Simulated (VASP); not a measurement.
# CrInF3 (Pm-3m) in VASP: further runs

Aim: see how the results for CrInF3 move with the level of theory and the settings. Levels: PBE, LDA. Tasks: relaxation of cell and atoms.

All numbers are computed with VASP 6.6.1; they aren't measurements. Logs are shortened: lines on timing, memory, paths and dates and some standing lists are left out, and cuts for length are marked.

**1. The structure**

The structure is cubic, space group Pm-3m (No. 221). The conventional cell has a = 3.911 Å, b = 3.911 Å, c = 3.911 Å, α = 90.00°, β = 90.00°, γ = 90.00°. Around Cr (site symmetry m-3m) lie 6 F at 1.96 Å. In (site symmetry m-3m) has 12 F at 2.77 Å as nearest neighbours. F (site symmetry 4/mmm) is surrounded by 2 Cr at 1.96 Å.

The cell was built by a generator and needn't be a form met in nature.

**2. Relaxation of cell and atoms, PBE, collinear spin, ferromagnetic start**

INCAR

```
SYSTEM = CrInF3
  PREC = Accurate
  ENCUT = 600
  EDIFF = 1E-6
  ISMEAR = 0
  SIGMA = 0.05
  LREAL = .FALSE.
  LASPH = .TRUE.
  NELM = 100
  ALGO = Fast
  ISIF = 3
  LWAVE = .FALSE.
  LCHARG = .FALSE.
  ISPIN = 2
  MAGMOM = 3 0 0 0 0
  LORBIT = 11
  LMAXMIX = 4
  GGA = PE
  IBRION = 2
  NSW = 60
  EDIFFG = -0.005
```

KPOINTS

```
Automatic mesh
0
G
  7 7 7
  0 0 0
```

POSCAR

```
CrInF3
1.0
    3.9108483800      0.0000000000      0.0000000000
    0.0000000000      3.9108483800      0.0000000000
    0.0000000000      0.0000000000      3.9108483800
Cr In F
1 1 3
Direct
    0.5000000000      0.5000000000      0.5000000000
    0.0000000000      0.0000000000      0.0000000000
    0.5000000000      0.5000000000      0.0000000000
    0.0000000000      0.5000000000      0.5000000000
    0.5000000000      0.0000000000      0.5000000000
```

Potentials or basis: VASP PAW PBE potentials, release 64 (Cr_pv, In_d, F).

Run with:

```console
$ cat potpaw_PBE.64/Cr_pv/POTCAR potpaw_PBE.64/In_d/POTCAR potpaw_PBE.64/F/POTCAR > POTCAR
$ mpirun -np 1 vasp_std > vasp.out
```

OUTCAR:

```text
SYSTEM = CrInF3
   PREC = Accurate
   ENCUT = 600
   EDIFF = 1E-6
   ISMEAR = 0
   LREAL = .FALSE.
   LASPH = .TRUE.
   NELM = 100
   ISIF = 3
   ISPIN = 2
   LORBIT = 11
   GGA = PE
   IBRION = 2
   NSW = 60
   EDIFFG = -0.005

 ion  position               nearest neighbor table
   1  0.500  0.500  0.500-   3 1.96   4 1.96   5 1.96   3 1.96   5 1.96   4 1.96   2 3.39   2 3.39
                             2 3.39   2 3.39   2 3.39   2 3.39   2 3.39   2 3.39
   2  0.000  0.000  0.000-   3 2.77   4 2.77   5 2.77   4 2.77   5 2.77   3 2.77   4 2.77   4 2.77
                             3 2.77   5 2.77   5 2.77   3 2.77   1 3.39   1 3.39   1 3.39   1 3.39
   3  0.500  0.500  0.000-   1 1.96   1 1.96   2 2.77   2 2.77   2 2.77   2 2.77
   4  0.000  0.500  0.500-   1 1.96   1 1.96   2 2.77   2 2.77   2 2.77   2 2.77
   5  0.500  0.000  0.500-   1 1.96   1 1.96   2 2.77   2 2.77   2 2.77   2 2.77

  LATTYP: Found a simple cubic cell.
 ALAT       =     3.9108483800

  Lattice vectors:

 A1 = (   3.9108483800,   0.0000000000,   0.0000000000)
 A2 = (   0.0000000000,   3.9108483800,   0.0000000000)
 A3 = (   0.0000000000,   0.0000000000,   3.9108483800)

Analysis of symmetry for initial positions (statically):
=====================================================================
 Subroutine PRICEL returns:
 Original cell was already a primitive cell.

 Routine SETGRP: Setting up the symmetry group for a
 simple cubic supercell.

 Subroutine GETGRP returns: Found 48 space group operations
 (whereof 48 operations were pure point group operations)
 out of a pool of 48 trial point group operations.

The static configuration has the point symmetry O_h .

Analysis of symmetry for dynamics (positions and initial velocities):
=====================================================================
 Subroutine PRICEL returns:
 Original cell was already a primitive cell.

 Routine SETGRP: Setting up the symmetry group for a
 simple cubic supercell.

 Subroutine GETGRP returns: Found 48 space group operations
 (whereof 48 operations were pure point group operations)
 out of a pool of 48 trial point group operations.

The dynamic configuration has the point symmetry O_h .

Analysis of structural, dynamic, and magnetic symmetry:
=====================================================================
 Subroutine PRICEL returns:
 Original cell was already a primitive cell.

 Routine SETGRP: Setting up the symmetry group for a
 simple cubic supercell.

 Subroutine GETGRP returns: Found 48 space group operations
 (whereof 48 operations were pure point group operations)
 out of a pool of 48 trial point group operations.

The overall configuration has the point symmetry O_h .

 Subroutine INISYM returns: Found 48 space group operations
 (whereof 48 operations are pure point group operations),
 and found     1 'primitive' translations

----------------------------------------------------------------------------------------

                                     Primitive cell

  volume of cell :      59.8154

  direct lattice vectors                    reciprocal lattice vectors
     3.910848380  0.000000000  0.000000000     0.255698995  0.000000000  0.000000000
     0.000000000  3.910848380  0.000000000     0.000000000  0.255698995  0.000000000
     0.000000000  0.000000000  3.910848380     0.000000000  0.000000000  0.255698995

  length of vectors
     3.910848380  3.910848380  3.910848380     0.255698995  0.255698995  0.255698995

  position of ions in fractional coordinates (direct lattice)
     0.500000000  0.500000000  0.500000000
     0.000000000  0.000000000  0.000000000
     0.500000000  0.500000000  0.000000000
     0.000000000  0.500000000  0.500000000
     0.500000000  0.000000000  0.500000000

  ion indices of the primitive-cell ions
   primitive index   ion index
                 1           1
                 2           2
                 3           3
                 4           4
                 5           5

----------------------------------------------------------------------------------------

 KPOINTS: Automatic mesh

Automatic generation of k-mesh.
 Grid dimensions read from file:
 generate k-points for:    7    7    7

 Generating k-lattice:

  Cartesian coordinates                     Fractional coordinates (reciprocal lattice)
     0.036528428  0.000000000  0.000000000     0.142857143  0.000000000  0.000000000
     0.000000000  0.036528428  0.000000000     0.000000000  0.142857143  0.000000000
     0.000000000  0.000000000  0.036528428     0.000000000  0.000000000  0.142857143

  Length of vectors
     0.036528428  0.036528428  0.036528428

  Shift w.r.t. Gamma in fractional coordinates (k-lattice)
     0.000000000  0.000000000  0.000000000

 Subroutine IBZKPT returns following result:
 ===========================================

 Found     20 irreducible k-points:

 Following reciprocal coordinates:
            Coordinates               Weight
  0.000000  0.000000  0.000000      1.000000
  0.142857  0.000000  0.000000      6.000000
  0.285714  0.000000  0.000000      6.000000
  0.428571  0.000000  0.000000      6.000000
  0.142857  0.142857  0.000000     12.000000
  0.285714  0.142857  0.000000     24.000000
[... 12 lines left out ...]
  0.428571  0.428571  0.285714     24.000000
  0.428571  0.428571  0.428571      8.000000
   k-points           NKPTS =     20   k-points in BZ     NKDIM =     20   number of bands    NBANDS=     29
   number of dos      NEDOS =    301   number of ions     NIONS =      5
   total plane-waves  NPLWV =  32768
   dimension x,y,z NGX =    32 NGY =   32 NGZ =   32
   dimension x,y,z NGXF=    64 NGYF=   64 NGZF=   64
   ions per type =               1   1   3
   NGX,Y,Z   is equivalent  to a cutoff of  13.60, 13.60, 13.60 a.u.
   NGXF,Y,Z  is equivalent  to a cutoff of  27.21, 27.21, 27.21 a.u.
 SYSTEM =  CrInF3
   PREC   = accura    normal or accurate (medium, high low for compatibility)
   ISTART =      0    job   : 0-new  1-cont  2-samecut
   ICHARG =      2    charge: 1-file 2-atom 10-const
   ISPIN  =      2    spin polarized calculation?
   LNONCOLLINEAR =      F non collinear calculations
   LSORBIT =      F    spin-orbit coupling
   LASPH  =      T    aspherical Exc in radial PAW
   ENCUT  =  600.0 eV  44.10 Ry    6.64 a.u.   7.81  7.81  7.81*2*pi/ulx,y,z
   NELM   =    100;   NELMIN=  2; NELMDL= -5     # of ELM steps
   EDIFF  = 0.1E-05   stopping-criterion for ELM
   LREAL  =      F    real-space projection
   EDIFFG = -.5E-02   stopping-criterion for IOM
   NSW    =     60    number of steps for IOM
   IBRION =      2    ionic relax: 0-MD 1-quasi-New 2-CG
   NFREE  =      1    steps in history (QN), initial steepest desc. (CG)
   ISIF   =      3    stress and relaxation
   ISYM   =      2    0-nonsym 1-usesym 2-fastsym
   POTIM  = 0.5000    time-step for ionic-motion
   TEBEG  =    0.0;   TEEND  =   0.0 temperature during run
   PSTRESS=    0.0 pullay stress
   NELECT =      46.0000    total number of electrons
   NUPDOWN=      -1.0000    fix difference up-down
   EMIN   =  10.00;   EMAX   =-10.00  energy-range for DOS
   EFERMI =   0.00;   METHOD = LEGACY
   ISMEAR =     0;   SIGMA  =   0.05  broadening in eV -4-tet -1-fermi 0-gaus
   EFERMI_NEDOS =   21; number of points for ismear=-14 and -15
   IALGO  =     68    algorithm
   IMIX   =      4    mixing-type and parameters
     AMIX     =   0.40;   BMIX     =  1.00
     AMIX_MAG =   1.60;   BMIX_MAG =  1.00
  volume/ion in A,a.u.               =      11.96        80.73
  Fermi-wavevector in a.u.,A,eV,Ry     =   1.499880  2.834362 30.608203  2.249639
  Thomas-Fermi vector in A             =   2.611452
   LORBIT       =     11    0 simple, 1 ext, 2 COOP (PROOUT), +10 PAW based schemes
   GGA     = PE    functional components
   LHFCALC =     F    Hartree Fock is set to
   AEXX    =    0.0000 exact exchange contribution
   IVDW    =     0    specifies the selected vdW correction
   LEPSILON=     F    determine dielectric tensor
   LRPA    =     F    only Hartree local field effects (RPA)
 conjugate gradient relaxation of ions
 spin polarized calculation
 RMM-DIIS sequential band-by-band and
 Gauss-broadening in eV      SIGMA  =   0.05
  energy-cutoff  :      600.00
  volume of cell :       59.82
 maximum number of plane-waves:      2009
 NGX is ok and might be reduce to    32
   NGX = 15   NGY = 15   NGZ = 15

--------------------------------------- Ionic step        1  -------------------------------------------

 number of electron      45.9999960 magnetization       3.9800456

 Free energy of the ion-electron system (eV)
  ---------------------------------------------------
  ext. energy  EPLUGINS =         0.00000000
  ---------------------------------------------------
  free energy    TOTEN  =       -26.19360922 eV

  energy without entropy =      -26.19112815  energy(sigma->0) =      -26.19236869

 E-fermi :   8.7477     XC(G=0): -11.2145

 val. band max:        8.7409481151   @ k =   0.4286   0.0000   0.0000
 cond. band min:       8.7503978326   @ k =   0.4286   0.4286   0.1429
 fundamental gap:      0.0094497175
 Fermi energy:         8.7476832365

 spin component 1

 k-point     1 :       0.0000    0.0000    0.0000
  band No.  band energies     occupation
      1     -36.4789      1.00000
      2     -36.4789      1.00000
      3     -36.4789      1.00000
      4     -18.5736      1.00000
      5     -17.8872      1.00000
      6     -17.8872      1.00000
[... 2678 lines left out ...]
  energy  without entropy=      -27.4112773891  energy(sigma->0) =      -27.41252213

--------------------------------------- Ionic step        4  -------------------------------------------

 number of electron      45.9999995 magnetization       4.0000004

 Free energy of the ion-electron system (eV)
  ---------------------------------------------------
  ext. energy  EPLUGINS =         0.00000000
  ---------------------------------------------------
  free energy    TOTEN  =       -27.41419572 eV

  energy without entropy =      -27.41168409  energy(sigma->0) =      -27.41293990

 E-fermi :   5.3385     XC(G=0):  -9.9029

 val. band max:        5.3226297625   @ k =   0.4286   0.1429   0.0000
 cond. band min:       5.3408747908   @ k =   0.2857   0.1429   0.0000
 fundamental gap:      0.0182450283
 Fermi energy:         5.3385064260

 spin component 1

 k-point     1 :       0.0000    0.0000    0.0000
  band No.  band energies     occupation
      1     -39.2641      1.00000
      2     -39.2641      1.00000
      3     -39.2641      1.00000
      4     -19.6552      1.00000
      5     -19.2511      1.00000
      6     -19.2511      1.00000
[... 1304 lines left out ...]
  FREE ENERGIE OF THE ION-ELECTRON SYSTEM (eV)
  ---------------------------------------------------
  free  energy   TOTEN  =       -27.4141957198 eV

  energy  without entropy=      -27.4116840875  energy(sigma->0) =      -27.41293990

 reached required accuracy - stopping structural energy minimisation

 total charge

# of ion       s       p       d       tot
------------------------------------------
    1        0.162   6.145   4.090  10.397
    2        1.235   0.097   9.853  11.184
    3        1.741   4.332   0.000   6.073
    4        1.741   4.332   0.000   6.073
    5        1.741   4.332   0.000   6.073
--------------------------------------------------
tot          6.620  19.238  13.943  39.801

 magnetization (x)

# of ion       s       p       d       tot
------------------------------------------
    1        0.028   0.020   3.645   3.693
    2       -0.001   0.008   0.001   0.008
    3        0.006   0.008   0.000   0.014
    4        0.006   0.008   0.000   0.014
    5        0.006   0.008   0.000   0.014
--------------------------------------------------
tot          0.044   0.054   3.646   3.743
```

Run time: 2.8 min. Hardware: 1 thread of AMD EPYC 9R45 (Zen 5), shared host; peak memory 0.22 GiB.

Results:

```yaml
Free_energy: -27.4142 eV
Relaxed_volume: 15.24 Å³/atom
Relaxed_cell: a = 4.239 Å, b = 4.239 Å, c = 4.239 Å, α = 90.00°, β = 90.00°, γ = 90.00°
Space_group_after_relaxing_to_0.05_Å: Pm-3m (No. 221)
Energy_gained_by_relaxing: 244.1 meV/atom
Ionic_steps: 4
Pressure_after_relaxing: 0.0 GPa
Band_gap_on_the_k_mesh: none (metal or under the smearing width)
Net_moment: 4.00 μB per cell
Site_moments: Cr +3.69; In +0.01; F +0.01 μB
Valence_electrons_inside_the_program's_atomic_spheres: Cr 10.40; In 11.18; F 6.07
```

Step by step:
```
step  energy change (eV)  largest force (eV/Å)  pressure (GPa)  volume (Å³)
   1              0.0000                0.0000           29.78        59.82
   2             -1.1520                0.0000           -4.17        81.20
   3             -1.2202                0.0000            0.37        75.78
   4             -1.2206                0.0000            0.04        76.19
```

Final structure:
```
Cr In F
1.0
     4.23926    0.00000    0.00000
     0.00000    4.23926    0.00000
     0.00000    0.00000    4.23926
Cr In F
1 1 3
Direct
  0.50000 0.50000 0.50000
  0.00000 0.00000 0.00000
  0.50000 0.50000 0.00000
  0.00000 0.50000 0.50000
  0.50000 0.00000 0.50000
```

Levels at points of the mesh, in eV from the Fermi level:
Spin up:
```tsv
k point	band 21	band 22	band 23	band 24	band 25	band 26	band 27	band 28	band 29
(0.00, 0.00, 0.00)	-5.22	-1.76	-1.76	-1.76	-0.69	-0.69	4.32	4.32	4.32
```
Spin down:
```csv
k point,band 18,band 19,band 20,band 21,band 22,band 23,band 24,band 25
"(0.00, 0.00, 0.00)",-5.69,-5.69,-5.69,-5.18,1.87,1.87,1.87,2.29
```

Caveat: the volume moved by over 15 % at a fixed basis, so the end points are rough; a cell with one magnetic atom can't hold antiferromagnetic order, which such compounds often take; semilocal functionals often make such compounds metallic where correlation or magnetic order opens a gap, which also shifts bond lengths. With open d or f shells a metallic result of PBE can be an artefact of self-interaction; +U or a hybrid may open a gap.

**3. Relaxation of cell and atoms, LDA, collinear spin, ferromagnetic start**

INCAR

```
SYSTEM = CrInF3
PREC     = Accurate       ! precision mode
ENCUT    = 600            ! plane-wave cutoff, eV
EDIFF    = 1E-6           ! SCF threshold, eV
ISMEAR   = 0              ! smearing method
SIGMA    = 0.05           ! smearing width, eV
LREAL    = .FALSE.        ! projectors in reciprocal space
LASPH    = .TRUE.         ! aspherical terms in the spheres
NELM     = 120            ! most SCF steps
ALGO     = Normal         ! electronic algorithm
ISIF     = 3              ! what is computed and relaxed
LWAVE    = .FALSE.        ! write WAVECAR
LCHARG   = .FALSE.        ! write CHGCAR
ISPIN    = 2              ! spin polarisation
MAGMOM   = 3 0 0 0 0      ! initial moments
LORBIT   = 11             ! projections on sites
LMAXMIX  = 4              ! l up to which the mixer works
GGA      = CA             ! functional
IBRION   = 2              ! ionic algorithm
NSW      = 40             ! ionic steps
EDIFFG   = -0.02          ! ionic threshold
```

KPOINTS is that of step 2.

POSCAR is that of step 2.

Potentials or basis: VASP PAW LDA potentials, release 64 (Cr_pv, In_d, F).

Run with:

```console
$ cat potpaw_LDA.64/Cr_pv/POTCAR potpaw_LDA.64/In_d/POTCAR potpaw_LDA.64/F/POTCAR > POTCAR
$ mpirun -np 1 vasp_std > vasp.out
```

Run time: 1.7 min. Hardware: 1 thread of AMD EPYC 9R45 (Zen 5), shared host; peak memory 0.18 GiB.

It converged, with:

| Property | Result |
| --- | --- |
| Free energy | -30.0219 eV |
| Relaxed volume | 13.67 Å³/atom |
| Relaxed cell | a = 4.088 Å, b = 4.088 Å, c = 4.088 Å, α = 90.00°, β = 90.00°, γ = 90.00° |
| Space group after relaxing (to 0.05 Å) | Pm-3m (No. 221) |
| Energy gained by relaxing | 81.6 meV/atom |
| Ionic steps | 3 |
| Pressure after relaxing | 0.0 GPa |
| Band gap on the k mesh | none (metal or under the smearing width) |
| Net moment | 4.00 μB per cell |
| Site moments | Cr +3.61; In +0.02; F +0.03 μB |
| Valence electrons inside the program's atomic spheres | Cr 10.55; In 11.22; F 6.05 |

Step by step:
```tsv
step	energy change (eV)	largest force (eV/Å)	pressure (GPa)	volume (Å³)
1	0.0000	0.0000	17.24	59.82
2	-0.3654	0.0000	-4.01	71.67
3	-0.4081	0.0000	0.04	68.33
```

Final structure:
```
Cr In F
1.0
     4.08824    0.00000    0.00000
     0.00000    4.08824    0.00000
     0.00000    0.00000    4.08824
Cr In F
1 1 3
Direct
  0.50000 0.50000 0.50000
  0.00000 0.00000 0.00000
  0.50000 0.50000 0.00000
  0.00000 0.50000 0.50000
  0.50000 0.00000 0.50000
```

Levels at points of the mesh, in eV from the Fermi level:
Spin up:
```tsv
k point	band 22	band 23	band 24	band 25	band 26	band 27	band 28	band 29
(0.00, 0.00, 0.00)	-1.89	-1.89	-1.89	-0.79	-0.79	3.57	4.38	4.38
```
Spin down:
```
           k point  band 18  band 19  band 20  band 21  band 22  band 23  band 24  band 25
(0.00, 0.00, 0.00)    -6.38    -6.38    -6.38    -5.63     1.07     1.07     1.07     1.95
```

Caveat: a cell with one magnetic atom can't hold antiferromagnetic order, which such compounds often take; semilocal functionals often make such compounds metallic where correlation or magnetic order opens a gap, which also shifts bond lengths. With open d or f shells a metallic result of LDA can be an artefact of self-interaction; +U or a hybrid may open a gap.

**4. For comparison**

An earlier run on the cell as given: functional PBE; potentials or basis VASP PAW PBE potentials, release 64 (Cr_pv, In_d, F); cutoff 520 eV; k mesh 7 × 7 × 7; occupations fermi-dirac, width 0.05 eV; collinear spin, ferromagnetic start; starting moments [3.0, 0.0, 0.0, 0.0, 0.0] μB.

* Pressure: 29.9 GPa
* Band gap on the k mesh: none (metal or under the smearing width)
* Net moment: 3.98 μB per cell
* Site moments: Cr +3.60; In +0.03; F +0.04 μB
* Valence electrons inside the program's atomic spheres: Cr 10.75; In 11.31; F 6.13

**5. The runs side by side**

```tsv
task	level	potentials or basis	cell	cutoff (eV)	smearing	gap on the mesh (eV)	pressure (GPa)	moment (μB)	relaxed volume (Å³/atom)
relaxation of cell and atoms	PBE	VASP PAW PBE potentials, release 64 (Cr_pv, In_d, F)	relaxed	600	gaussian 0.05 eV	none	0.0	4.00	15.24
relaxation of cell and atoms	LDA	VASP PAW LDA potentials, release 64 (Cr_pv, In_d, F)	relaxed	600	gaussian 0.05 eV	none	0.0	4.00	13.67
single point	PBE	VASP PAW PBE potentials, release 64 (Cr_pv, In_d, F)	as given	520	fermi-dirac 0.05 eV	none	29.9	3.98	-
```

Alike in all rows: spin collinear, ferromagnetic start; k mesh 7 × 7 × 7.

Caveats: a cell with one magnetic atom can't hold antiferromagnetic order, which such compounds often take; semilocal functionals often make such compounds metallic where correlation or magnetic order opens a gap, which also shifts bond lengths; the volume moved by over 15 % at a fixed basis, so the end points are rough (some runs); the pressure on the cell as given is tens of GPa (some runs).

Absolute energies hang on the potentials; compare differences alone.
